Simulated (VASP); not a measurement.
# Th2N3 (P-3m1) in VASP: relaxation of the atoms with PBEsol

Aim: the relaxation of the atoms of Th2N3 with PBEsol.

Everything below comes from runs of VASP 6.6.1. Logs are shortened: lines on timing, memory, paths and dates and some standing lists are left out, and cuts for length are marked.

## (1) The cell of the first run

Symmetry: P-3m1, No. 164, trigonal system. The conventional cell has a = 3.881 Å, b = 3.881 Å, c = 6.043 Å, α = 90.00°, β = 90.00°, γ = 120.00°. Within 3.1 Å of Th (site symmetry 3m) lie 7 N at 2.34 to 2.69 Å. N (site symmetry -3m) has 6 Th at 2.69 Å and 6 N at 3.11 Å within 3.6 Å. N (site symmetry 3m) has 4 Th at 2.34 to 2.38 Å and 6 N at 2.82 to 3.11 Å within 3.2 Å.

## (2) Relaxation of the atoms, PBEsol

Input file INCAR:

```
PREC = Accurate
ENCUT = 520
EDIFF = 1E-7
ISMEAR = 0
SIGMA = 0.05
LREAL = False
LASPH = True
NELM = 200
ALGO = Normal
ISIF = 2
LWAVE = False
LCHARG = False
GGA = PS
IBRION = 2
NSW = 60
EDIFFG = -0.001
GGA_COMPAT = False
NELMIN = 4
LMAXMIX = 6
```

Input file KPOINTS:

```
Automatic mesh
0
Gamma
  8 8 6
```

Input file POSCAR:

```
Th2N3
1.0
    3.8810782345      0.0000000000      0.0000000000
   -1.9405391172      3.3611123452      0.0000000000
    0.0000000000      0.0000000000      6.0425452250
Th N
2 3
Direct
    0.3333333333      0.6666666667      0.2473351530
    0.6666666667      0.3333333333      0.7526648470
    0.0000000000      0.0000000000      0.0000000000
    0.3333333333      0.6666666667      0.6420084880
    0.6666666667      0.3333333333      0.3579915120
```

Potentials or basis: VASP PAW PBE potentials, release 64 (Th, N).

Command:

```
$ cat potpaw_PBE.64/Th/POTCAR potpaw_PBE.64/N/POTCAR > POTCAR
$ mpirun -np 1 vasp_std > vasp.out
```

OUTCAR:

```text
PREC = Accurate
   ENCUT = 520
   EDIFF = 1E-7
   ISMEAR = 0
   LREAL = False
   LASPH = True
   NELM = 200
   ISIF = 2
   GGA = PS
   IBRION = 2
   NSW = 60
   EDIFFG = -0.001
   NELMIN = 4

 ion  position               nearest neighbor table
   1  0.333  0.667  0.247-   5 2.34   5 2.34   5 2.34   4 2.38   3 2.69   3 2.69   3 2.69   2 3.74
                             2 3.74   2 3.74   2 3.79   2 3.79   2 3.79
   2  0.667  0.333  0.753-   4 2.34   4 2.34   4 2.34   5 2.38   3 2.69   3 2.69   3 2.69   1 3.74
                             1 3.74   1 3.74   1 3.79   1 3.79   1 3.79
   3  0.000  0.000  0.000-   1 2.69   2 2.69   2 2.69   1 2.69   2 2.69   1 2.69
   4  0.333  0.667  0.642-   2 2.34   2 2.34   2 2.34   1 2.38
   5  0.667  0.333  0.358-   1 2.34   1 2.34   1 2.34   2 2.38

  LATTYP: Found a hexagonal cell.
 ALAT       =     3.8810782345
 C/A-ratio  =     1.5569243545

  Lattice vectors:

 A1 = (   3.8810782345,   0.0000000000,   0.0000000000)
 A2 = (  -1.9405391172,   3.3611123452,   0.0000000000)
 A3 = (   0.0000000000,   0.0000000000,   6.0425452250)

Analysis of symmetry for initial positions (statically):
=====================================================================
 Subroutine PRICEL returns:
 Original cell was already a primitive cell.

 Routine SETGRP: Setting up the symmetry group for a
 hexagonal supercell.

 Subroutine GETGRP returns: Found 12 space group operations
 (whereof 12 operations were pure point group operations)
 out of a pool of 24 trial point group operations.

The static configuration has the point symmetry D_3d.

Analysis of symmetry for dynamics (positions and initial velocities):
=====================================================================
 Subroutine PRICEL returns:
 Original cell was already a primitive cell.

 Routine SETGRP: Setting up the symmetry group for a
 hexagonal supercell.

 Subroutine GETGRP returns: Found 12 space group operations
 (whereof 12 operations were pure point group operations)
 out of a pool of 24 trial point group operations.

The dynamic configuration has the point symmetry D_3d.

 Subroutine INISYM returns: Found 12 space group operations
 (whereof 12 operations are pure point group operations),
 and found     1 'primitive' translations

----------------------------------------------------------------------------------------

                                     Primitive cell

  volume of cell :      78.8234

  direct lattice vectors                    reciprocal lattice vectors
     3.881078234  0.000000000  0.000000000     0.257660356  0.148760276  0.000000000
    -1.940539117  3.361112345  0.000000000     0.000000000  0.297520552  0.000000000
     0.000000000  0.000000000  6.042545225     0.000000000  0.000000000  0.165493176

  length of vectors
     3.881078234  3.881078235  6.042545225     0.297520552  0.297520552  0.165493176

  position of ions in fractional coordinates (direct lattice)
     0.333333333  0.666666667  0.247335153
     0.666666667  0.333333333  0.752664847
     0.000000000  0.000000000  0.000000000
     0.333333333  0.666666667  0.642008488
     0.666666667  0.333333333  0.357991512

  ion indices of the primitive-cell ions
   primitive index   ion index
                 1           1
                 2           2
                 3           3
                 4           4
                 5           5

----------------------------------------------------------------------------------------

 KPOINTS: Automatic mesh

Automatic generation of k-mesh.
 Grid dimensions read from file:
 generate k-points for:    8    8    6

 Generating k-lattice:

  Cartesian coordinates                     Fractional coordinates (reciprocal lattice)
     0.032207545  0.018595034  0.000000000     0.125000000  0.000000000  0.000000000
     0.000000000  0.037190069  0.000000000     0.000000000  0.125000000  0.000000000
     0.000000000  0.000000000  0.027582196     0.000000000  0.000000000  0.166666667

  Length of vectors
     0.037190069  0.037190069  0.027582196

  Shift w.r.t. Gamma in fractional coordinates (k-lattice)
     0.000000000  0.000000000  0.000000000

 Subroutine IBZKPT returns following result:
 ===========================================

 Found     50 irreducible k-points:

 Following reciprocal coordinates:
            Coordinates               Weight
  0.000000  0.000000  0.000000      1.000000
  0.125000 -0.000000  0.000000      6.000000
  0.250000 -0.000000  0.000000      6.000000
  0.375000  0.000000  0.000000      6.000000
  0.500000 -0.000000  0.000000      3.000000
  0.125000  0.125000  0.000000      6.000000
[... 16 lines left out ...]
 -0.125000  0.500000  0.166667     12.000000
  0.250000  0.250000  0.166667     12.000000
 [... further k-points ...]
   k-points           NKPTS =     50   k-points in BZ     NKDIM =     50   number of bands    NBANDS=     23
   number of dos      NEDOS =    301   number of ions     NIONS =      5
   total plane-waves  NPLWV =  43200
   dimension x,y,z NGX =    30 NGY =   30 NGZ =   48
   dimension x,y,z NGXF=    60 NGYF=   60 NGZF=   96
   ions per type =               2   3
   NGX,Y,Z   is equivalent  to a cutoff of  12.85, 12.85, 13.21 a.u.
   NGXF,Y,Z  is equivalent  to a cutoff of  25.70, 25.70, 26.41 a.u.
 SYSTEM =  unknown system
   PREC   = accura    normal or accurate (medium, high low for compatibility)
   ISTART =      0    job   : 0-new  1-cont  2-samecut
   ICHARG =      2    charge: 1-file 2-atom 10-const
   ISPIN  =      1    spin polarized calculation?
   LNONCOLLINEAR =      F non collinear calculations
   LSORBIT =      F    spin-orbit coupling
   LASPH  =      T    aspherical Exc in radial PAW
   ENCUT  =  520.0 eV  38.22 Ry    6.18 a.u.   7.22  7.22 11.24*2*pi/ulx,y,z
   NELM   =    200;   NELMIN=  4; NELMDL= -5     # of ELM steps
   EDIFF  = 0.1E-06   stopping-criterion for ELM
   LREAL  =      F    real-space projection
   EDIFFG = -.1E-02   stopping-criterion for IOM
   NSW    =     60    number of steps for IOM
   IBRION =      2    ionic relax: 0-MD 1-quasi-New 2-CG
   NFREE  =      1    steps in history (QN), initial steepest desc. (CG)
   ISIF   =      2    stress and relaxation
   ISYM   =      2    0-nonsym 1-usesym 2-fastsym
   POTIM  = 0.5000    time-step for ionic-motion
   TEBEG  =    0.0;   TEEND  =   0.0 temperature during run
   PSTRESS=    0.0 pullay stress
   NELECT =      39.0000    total number of electrons
   NUPDOWN=      -1.0000    fix difference up-down
   EMIN   =  10.00;   EMAX   =-10.00  energy-range for DOS
   EFERMI =   0.00;   METHOD = LEGACY
   ISMEAR =     0;   SIGMA  =   0.05  broadening in eV -4-tet -1-fermi 0-gaus
   EFERMI_NEDOS =   21; number of points for ismear=-14 and -15
   IALGO  =     38    algorithm
   IMIX   =      4    mixing-type and parameters
     AMIX     =   0.40;   BMIX     =  1.00
     AMIX_MAG =   1.60;   BMIX_MAG =  1.00
  volume/ion in A,a.u.               =      15.76       106.39
  Fermi-wavevector in a.u.,A,eV,Ry     =   1.294826  2.446865 22.811163  1.676573
  Thomas-Fermi vector in A             =   2.426384
   LORBIT       =      0    0 simple, 1 ext, 2 COOP (PROOUT), +10 PAW based schemes
   GGA     = PS    functional components
   LHFCALC =     F    Hartree Fock is set to
   AEXX    =    0.0000 exact exchange contribution
   IVDW    =     0    specifies the selected vdW correction
   LEPSILON=     F    determine dielectric tensor
   LRPA    =     F    only Hartree local field effects (RPA)
 conjugate gradient relaxation of ions
 non-spin polarized calculation
 Gauss-broadening in eV      SIGMA  =   0.05
  energy-cutoff  :      520.00
  volume of cell :       78.82
 maximum number of plane-waves:      2141
 NGX is ok and might be reduce to    30
   NGX = 15   NGY = 15   NGZ = 23

--------------------------------------- Ionic step        1  -------------------------------------------

 number of electron      38.9999994 magnetization

 Free energy of the ion-electron system (eV)
  ---------------------------------------------------
  ext. energy  EPLUGINS =         0.00000000
  ---------------------------------------------------
  free energy    TOTEN  =       -49.26247238 eV

  energy without entropy =      -49.25834771  energy(sigma->0) =      -49.26041005

------------------------ aborting loop because EDIFF is reached ----------------------------------------

  FORCE on cell =-STRESS in cart. coord.  units (eV):
  Direction    XX          YY          ZZ          XY          YZ          ZX
  --------------------------------------------------------------------------------------
  -------------------------------------------------------------------------------------
  Total        0.2202037      0.2202037      0.1880553      0.0000000      0.0000000     -0.0000000
  in kB        4.4758957      4.4758957      3.8224420      0.0000000      0.0000000     -0.0000000
  external PRESSURE =       4.2580778 kB  Pullay stress =       0.0000000 kB
[... 180 lines left out ...]
  energy  without entropy=      -49.2583937700  energy(sigma->0) =      -49.26044616

--------------------------------------- Ionic step        6  -------------------------------------------

 number of electron      38.9999994 magnetization

 Free energy of the ion-electron system (eV)
  ---------------------------------------------------
  ext. energy  EPLUGINS =         0.00000000
  ---------------------------------------------------
  free energy    TOTEN  =       -49.26249893 eV

  energy without entropy =      -49.25839270  energy(sigma->0) =      -49.26044581

 E-fermi :   6.1312     XC(G=0): -11.5792

 val. band max:        6.1202483639   @ k =   0.1250   0.1250   0.5000
 cond. band min:       6.1424819693   @ k =   0.2500   0.2500   0.0000
 fundamental gap:      0.0222336054
 Fermi energy:         6.1312424363

 k-point     1 :       0.0000    0.0000    0.0000
  band No.  band energies     occupation
      1     -31.1026      2.00000
      2     -30.9403      2.00000
      3     -11.2939      2.00000
      4      -8.9711      2.00000
      5      -8.9711      2.00000
      6      -8.6544      2.00000
[... 613 lines left out ...]
     22       9.5919      0.00000
     23       9.9896      0.00000

 [... further k-points ...]

------------------------ aborting loop because EDIFF is reached ----------------------------------------

  FORCE on cell =-STRESS in cart. coord.  units (eV):
  Direction    XX          YY          ZZ          XY          YZ          ZX
  --------------------------------------------------------------------------------------
  -------------------------------------------------------------------------------------
  Total        0.2019501      0.2019501      0.1618040      0.0000000     -0.0000000      0.0000000
  in kB        4.1048685      4.1048685      3.2888524      0.0000000     -0.0000000      0.0000000
  external PRESSURE =       3.8328631 kB  Pullay stress =       0.0000000 kB
[... 20 lines left out ...]
  FREE ENERGIE OF THE ION-ELECTRON SYSTEM (eV)
  ---------------------------------------------------
  free  energy   TOTEN  =       -49.2624989272 eV

  energy  without entropy=      -49.2583926992  energy(sigma->0) =      -49.26044581

 reached required accuracy - stopping structural energy minimisation
```

Wall time 8.3 min (1 thread of Intel Xeon 8259CL, shared host); peak memory 0.27 GiB.

What came out:

* Free energy: -49.2625 eV
* Energy gained by relaxing: 0.0 meV/atom
* Ionic steps: 6
* Pressure after relaxing: 0.4 GPa
* Band gap on the k mesh: zero (an odd number of electrons rules out a gap without spin polarisation)

Stress tensor (GPa, compression positive):
```
0.41 0.00 0.00
0.00 0.41 0.00
0.00 0.00 0.33
```

Final structure:
```
Th N
1.0
     3.88108    0.00000    0.00000
    -1.94054    3.36111    0.00000
     0.00000    0.00000    6.04255
Th N
2 3
Direct
  0.33333 0.66667 0.24717
  0.66667 0.33333 0.75283
  0.00000 0.00000 0.00000
  0.33333 0.66667 0.64206
  0.66667 0.33333 0.35794
```

Caveat: the PAW data sets were made with another functional, which shifts forces and pressure a little; spin-orbit coupling is left out, which moves the levels of the heavy elements; an odd number of electrons without spin polarisation forces a metal; a magnetic or distorted state may lie lower.

The gap in the log of VASP goes by the Fermi energy; the results here count the filled bands.